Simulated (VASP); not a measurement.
Method: LDA (Ceperley-Alder, Perdew-Zunger), VASP's LDA PAW potentials (set 64) (plane waves; VASP).

The input files of a VASP run:

### INCAR
```
! general
SYSTEM =Si2Ni
PREC   =Accurate
ENCUT  =400
LREAL  =F
LASPH  =T
ICHARG =11

! electronic loop
EDIFF  =1E-7
NELM   =100
ALGO   =Normal
LMAXMIX=4

! smearing
ISMEAR =0
SIGMA  =0.05

! output
LWAVE  =F
LCHARG =F
LORBIT =11
```

File POSCAR:
```
Si2Ni
1
   -0.0000000000     2.6787705687     2.6787705687
    2.6787705687     0.0000000000     2.6787705687
    2.6787705687     2.6787705687     0.0000000000
Si Ni
2 1
Direct
  0.2500000000   0.2500000000   0.2500000000
  0.7500000000   0.7500000000   0.7500000000
  0.0000000000   0.0000000000   0.0000000000
```

### KPOINTS
```
k-points along high-symmetry lines
15
Line-mode
Reciprocal
  0.000000   0.000000   0.000000 ! GAMMA
  0.500000   0.000000   0.500000 ! X

  0.500000   0.000000   0.500000 ! X
  0.625000   0.250000   0.625000 ! U

  0.375000   0.375000   0.750000 ! K
  0.000000   0.000000   0.000000 ! GAMMA

  0.000000   0.000000   0.000000 ! GAMMA
  0.500000   0.500000   0.500000 ! L

  0.500000   0.500000   0.500000 ! L
  0.500000   0.250000   0.750000 ! W

  0.500000   0.250000   0.750000 ! W
  0.500000   0.000000   0.500000 ! X
```

POTCAR, in this order: Si Ni (LDA.64 set). Program: vasp_std. Read from the step before: CHGCAR.

The resulting files:

File OUTCAR:
```
 ion  position               nearest neighbor table
   1  0.250  0.250  0.250-   3 2.32   3 2.32   3 2.32   3 2.32   2 2.68   2 2.68   2 2.68   2 2.68
                             2 2.68   2 2.68
   2  0.750  0.750  0.750-   3 2.32   3 2.32   3 2.32   3 2.32   1 2.68   1 2.68   1 2.68   1 2.68
                             1 2.68   1 2.68
   3  0.000  0.000  0.000-   1 2.32   2 2.32   2 2.32   2 2.32   2 2.32   1 2.32   1 2.32   1 2.32
  LATTYP: Found a face centered cubic cell.
 ALAT       =     5.3575411374
 Subroutine PRICEL returns:
 Original cell was already a primitive cell.
 Subroutine GETGRP returns: Found 48 space group operations
The static configuration has the point symmetry O_h .
The dynamic configuration has the point symmetry O_h .
 Subroutine INISYM returns: Found 48 space group operations
   k-points           NKPTS =     90   k-points in BZ     NKDIM =     90   number of bands    NBANDS=     13
   number of dos      NEDOS =    301   number of ions     NIONS =      3
   total plane-waves  NPLWV =  21952
   dimension x,y,z NGX =    28 NGY =   28 NGZ =   28
   dimension x,y,z NGXF=    56 NGYF=   56 NGZF=   56
   ions per type =               2   1
   PREC   = accura    normal or accurate (medium, high low for compatibility)
   ISTART =      0    job   : 0-new  1-cont  2-samecut
   ICHARG =     11    charge: 1-file 2-atom 10-const
   ISPIN  =      1    spin polarized calculation?
   LNONCOLLINEAR =      F non collinear calculations
...
```

### OSZICAR
```
       N       E                     dE             d eps       ncg     rms          rms(c)
DAV:   1     0.600001551166E+02    0.60000E+02   -0.68349E+03  2372   0.117E+03
DAV:   2    -0.158058675379E+02   -0.75806E+02   -0.71389E+02  2475   0.230E+02
DAV:   3    -0.188039567659E+02   -0.29981E+01   -0.29233E+01  3042   0.515E+01
DAV:   4    -0.188545825894E+02   -0.50626E-01   -0.50550E-01  2880   0.632E+00
DAV:   5    -0.188560257229E+02   -0.14431E-02   -0.14429E-02  3053   0.107E+00
DAV:   6    -0.188560848299E+02   -0.59107E-04   -0.59107E-04  3350   0.196E-01
DAV:   7    -0.188560861720E+02   -0.13421E-05   -0.13417E-05  3059   0.226E-02
DAV:   8    -0.188560862377E+02   -0.65679E-07   -0.65887E-07  2491   0.410E-03
   1 F= -.18856086E+02 E0= -.18855082E+02  d E =-.200832E-02
```

OUTCAR:
```
 val. band max:       10.8630498163   @ k =   0.1071   0.0000   0.1071

 cond. band min:      10.8845988776   @ k =   0.2143   0.2143   0.2143



 k-point     1 :       0.0000    0.0000    0.0000
  band No.  band energies     occupation
      1      -3.3042      2.00000
      2       5.3442      2.00000
      3       5.3442      2.00000
      4       5.3442      2.00000
      5       7.0676      2.00000
      6       7.0676      2.00000
      7      10.5928      2.00000
      8      12.4985      0.00000
      9      12.4985      0.00000
     10      12.4985      0.00000
     11      13.0033      0.00000
     12      13.0033      0.00000
     13      13.0033      0.00000

 k-point     2 :       0.0357    0.0000    0.0357
  band No.  band energies     occupation
      1      -3.2785      2.00000
      2       5.3066      2.00000
      3       5.3470      2.00000
      4       5.3470      2.00000
      5       7.0520      2.00000
      6       7.0726      2.00000
      7      10.5753      2.00000
      8      12.0451      0.00000
      9      12.0451      0.00000
     10      12.5943      0.00000
     11      12.9000      0.00000
     12      13.4914      0.00000
     13      13.4914      0.00000

 k-point     3 :       0.0714    0.0000    0.0714
  band No.  band energies     occupation
      1      -3.2014      2.00000
      2       5.1990      2.00000
      3       5.3555      2.00000
      4       5.3555      2.00000
      5       7.0047      2.00000
      6       7.0877      2.00000
      7      10.5330      2.00000
      8      11.4433      0.00000
      9      11.4433      0.00000
     10      12.5820      0.00000
     11      12.8664      0.00000
     12      14.1946      0.00000
     13      14.1947      0.00000

 k-point     4 :       0.1071    0.0000    0.1071
  band No.  band energies     occupation
      1      -3.0731      2.00000
      2       5.0347      2.00000
      3       5.3703      2.00000
      4       5.3703      2.00000
...
```

The density is held fixed in this step, so its total energy and stress have no physical meaning. The crystal is a metal in this run: the number of filled bands changes along the path. The printed band edges are only the highest filled and lowest empty levels at these k-points, not the edges of a gap.

The structure comes from a computed database's Si2Ni entry (Fm-3m); how it stands against other phases isn't given here. It was relaxed first. The run is not spin-polarised, so no magnetic state was tried.
